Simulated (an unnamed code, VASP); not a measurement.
# RbYbP2 in VASP and in the unnamed code

```
P Yb Rb
1.0
     2.03468    3.52416    0.00000
    -2.03468    3.52416    0.00000
    -2.03468    1.17472    7.31388
P Yb Rb
2 1 1
Cartesian
  -2.0347 3.5242 5.1453
  0.0000 4.6989 2.1686
  0.0000 2.3494 3.6569
  0.0000 0.0000 0.0000
```

Alike in both runs: task single point; functional PBE; k mesh 6 × 6 × 6; occupations fermi-dirac, width 0.0401 eV; no spin polarisation.

```csv
,VASP,unnamed code
version,VASP 6.6.1,unnamed code
potentials or method,"VASP PAW PBE potentials, release 64 (P, Yb, Rb_sv)",PAW plane waves
plane-wave cutoff (eV),520,420
valence electrons in the cell,43,43
```

```tsv
	VASP	unnamed code	unnamed code less VASP
pressure (GPa)	2.7	2.6	-0.12
largest component of the traceless stress (GPa)	1.20	1.21	+0.016
rms of the force components (eV/Å)	0.482	0.485	+0.0030
```

Atom by atom the forces differ by 0.003 eV/Å (rms over components). The functional is the same, so the differences come from potentials, cutoffs and numerics. The unnamed code warned: «structure_snapped_to_symmetry».

Caveats: without U or exact exchange the f levels are misplaced, which can close gaps and shift moments and volumes; forces of over 1 eV/Å show positions far from the minimum, so gaps and moduli don't describe the material at rest. Spin-orbit coupling is left out, which matters for the levels of Yb. Spin polarisation is off, so any magnetic state and its effect on volume and gap are missing.
